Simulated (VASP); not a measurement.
# Ta2Ge with PBEsol: from relaxation to properties, part 5 of 5

What structure does Ta2Ge take at this level, and what are its properties? The cell is generated by rule, not measured, and may not be a known phase.

VASP 6.6.1, plane waves and PAW; the level of theory is named at each step.

Still holding for the runs below: The k-mesh is coarse for a metal.

So far. Step 12 (Volume scan with PBEsol, volume scale 1.02): The pressure falls from 0.10 to -2.63 GPa, so it vanishes between these two volumes.

### Step 13. Volume scan with PBEsol, volume scale 1.04 (continued)

Level of this step: PBEsol; plane waves and PAW (Ta_pv, Ge_d); invented cell (VASP).

Parts of OUTCAR (step 13):

```text
  Total       -1.8058380     -1.8058380     -2.0785549      0.0000000      0.0000000     -0.0000000
  in kB      -47.5951226    -47.5951226    -54.7829184      0.0000000      0.0000000     -0.0000000
  external PRESSURE =     -49.9910545 kB  Pullay stress =       0.0000000 kB

 POSITION                                       TOTAL-FORCE (eV/Angst)
 -----------------------------------------------------------------------------------
      1.37973      1.37973      1.37368         0.000000      0.000000     -0.011110
      1.37973      1.37973      6.60950         0.000000     -0.000000      0.011110
      1.37973      1.37973      3.99159         0.000000      0.000000      0.000000
 -----------------------------------------------------------------------------------
    total drift:                                0.000000      0.000000      0.000000

  FREE ENERGIE OF THE ION-ELECTRON SYSTEM (eV)
  ---------------------------------------------------
  free  energy   TOTEN  =       -27.6047328110 eV

  energy  without entropy=      -27.5895139971  energy(sigma->0) =      -27.59712340

[... 1 part as in an earlier step ...]

[... 2 further parts left out ...]
[key lines of the parts left out:]
E-fermi :   4.9107
```

The pressure falls from -2.63 to -5.00 GPa.

The run ends at a pressure of -5.00 GPa, with forces up to 0.011 eV/Å.

### Step 14. Volume scan with PBEsol, volume scale 1.06

A prediction first. A parabola through the 6 pressures of evenly scaled cells so far, P = 0.07 -140.1 t +271 t² GPa with t = ln(V/V₁) and V₁ the volume at scale 1, gives -7.17 GPa at t = +0.0583.

Input file INCAR:

```
SYSTEM = Ta2Ge
PREC = Accurate
ENCUT = 410
EDIFF = 1E-06
NELM = 100
ISMEAR = -1
SIGMA = 0.05
LREAL = .FALSE.
ALGO = Normal
GGA = PS
NBANDS = 24
LORBIT = 11
LWAVE = .FALSE.
LCHARG = .FALSE.
ISIF = 2
```

Input file POSCAR:

```
Ta2Ge
1.0
    2.7770455384      0.0000000000      0.0000000000
    0.0000000000      2.7770455384      0.0000000000
    0.0000000000      0.0000000000      8.0340299507
Ta Ge
2 1
Direct
    0.5000000000      0.5000000000      0.1720717401
    0.5000000000      0.5000000000      0.8279282599
    0.5000000000      0.5000000000      0.5000000000
```

Input file KPOINTS:

```
Automatic mesh
0
Gamma
10 10 4
0 0 0
```

PAW data sets: Ta_pv and Ge_d (PBE family, release 64).

Run with:

```
$ mpirun -np 1 vasp_std
```

The log of the run:

```text
[... set-up lines as in an earlier step ...]
 entering main loop
       N       E                     dE             d eps       ncg     rms          rms(c)
DAV:   1     0.274659023082E+03    0.27466E+03   -0.17594E+04  3488   0.255E+03
DAV:   2    -0.288202294835E+01   -0.27754E+03   -0.27023E+03  3240   0.569E+02
DAV:   3    -0.276940183785E+02   -0.24812E+02   -0.24366E+02  3608   0.122E+02
DAV:   4    -0.284480299328E+02   -0.75401E+00   -0.74907E+00  3536   0.217E+01
[...]
DAV:  11    -0.275616644641E+02   -0.12516E-05   -0.56622E-05  3928   0.612E-02    0.194E-02
DAV:  12    -0.275616632399E+02    0.12242E-05   -0.50599E-06  3760   0.230E-02    0.313E-03
DAV:  13    -0.275616631701E+02    0.69736E-07   -0.44847E-07  2248   0.806E-03
   1 F= -.27561663E+02 E0= -.27553954E+02  d E =-.154189E-01
```

The job ended after 44 s (1 MPI rank of Intel Xeon 6975P-C (Granite Rapids), shared host; peak memory 0.19 GiB).

From OUTCAR (step 14):

```text
  Total       -2.6259197     -2.6259197     -3.0338222      0.0000000     -0.0000000      0.0000000
  in kB      -67.9035656    -67.9035656    -78.4515004      0.0000000     -0.0000000      0.0000000
  external PRESSURE =     -71.4195438 kB  Pullay stress =       0.0000000 kB

 POSITION                                       TOTAL-FORCE (eV/Angst)
 -----------------------------------------------------------------------------------
      1.38852      1.38852      1.38243        -0.000000     -0.000000     -0.016594
      1.38852      1.38852      6.65160         0.000000      0.000000      0.016594
      1.38852      1.38852      4.01701         0.000000      0.000000      0.000000
 -----------------------------------------------------------------------------------
    total drift:                                0.000000      0.000000      0.000000

  FREE ENERGIE OF THE ION-ELECTRON SYSTEM (eV)
  ---------------------------------------------------
  free  energy   TOTEN  =       -27.5616631701 eV

  energy  without entropy=      -27.5462442371  energy(sigma->0) =      -27.55395370

[... 1 part as in an earlier step ...]

[... 2 further parts left out ...]
[key lines of the parts left out:]
E-fermi :   4.7515
```

The pressure falls from -5.00 to -7.14 GPa. The parabola predicted -7.17 GPa, -0.03 GPa off.

### Step 15. Comparing the runs

Times are for 1 MPI rank of Intel Xeon 6975P-C (Granite Rapids), shared host. The runs compared:

| no. | volume scale | energy above the lowest point (meV/atom) | pressure (GPa) | time | memory (GiB) |
| --- | --- | --- | --- | --- | --- |
| 1 | 0.94 | 35.16 | 9.775 | 40 s | 0.18 |
| 2 | 0.96 | 15.47 | 6.228 | 41 s | 0.18 |
| 3 | 0.98 | 3.99 | 3.007 | 42 s | 0.18 |
| 4 | 1 | 0 | 0.09587 | 41 s | 0.18 |
| 5 | 1.02 | 2.75 | -2.627 | 36 s | 0.19 |
| 6 | 1.04 | 11.61 | -4.999 | 43 s | 0.19 |
| 7 | 1.06 | 26 | -7.142 | 44 s | 0.19 |

### Step 16. Fit for PBEsol

This step: Birch-Murnaghan fit, PBEsol; plane waves and PAW; invented cell (VASP 6.6.1).

No new run; the numbers come from the runs before.

This step gave:

* pressure derivative of the bulk modulus: 3.989
* r.m.s. error of the fit: 4.90e-6 eV/atom
* minimum inside the sampled range: yes
* bulk modulus: 137.8 GPa
* equilibrium volume of the fit: 19.51 Å³/atom

Energy above the fitted minimum against volume:

| volume (Å³/atom) | energy above the fitted minimum (eV/atom) |
| --- | --- |
| 18.315 | 0.0352 |
| 18.704 | 0.0155 |
| 19.094 | 0.00401 |
| 19.484 | 1.9e-5 |
| 19.873 | 0.00277 |
| 20.263 | 0.0116 |
| 20.653 | 0.0260 |

The fitted volume lies +0.15 % from the relaxed one. At a finite cutoff and mesh the minimum of the energy and the zero of the stress don't quite coincide, and the relaxation stops at a threshold.

### Step 17. Summary of results

* relaxed volume: 19.48 Å³/atom
* relaxed conventional cell a, b, c: 2.724, 2.724, 7.879 Å
* space group after relaxing, within 0.02 Å: P4/mmm (No. 123)
* band gap: none, a metal
* DOS at the Fermi level: 1.13 states/eV/cell
* band gap (PBEsol + SOC): none, a metal
* bulk modulus from the fit: 138 GPa
* volume from the fit: 19.5 Å³/atom

With PBEsol, Ta2Ge relaxes to 19.48 Å³/atom in space group P4/mmm (held by the symmetry of the run), comes out as a metal and has a bulk modulus of 138 GPa at fixed shape and positions, an upper bound. Band structure (PBEsol): Of the bands kept, 2 cross the Fermi level on this path. Bands along the symmetry lines (PBEsol + SOC): Of the bands kept, 4 cross the Fermi level on this path (spinor bands, one electron each). LASPH was switched on together with spin-orbit coupling, so shifts put down to the coupling hold both changes. The k-sampling is coarse for a metal, so the Fermi level, pressures and the shape of the cell carry errors. No search among competing phases was made. All values are for a static lattice at zero temperature.

[Lines on the potential files, build, host, timing and source positions are cut from VASP's logs without a mark.]

[Logs are printed without paths, hosts, clocks, repeated set-up lines and the standing remarks that a program may print on its own settings, such as how far it seeks lower states.]

[Hosts, paths, dates, database ids (printed as entryN), source tags and the programs' standing remarks are cut or masked in the printed files.]

[A measured line is paired with the nearest computed mode of its activity, which favours agreement.]

[In band tables of VASP the shares of atoms and orbitals are scaled to a sum of 1 inside the atoms' spheres.]
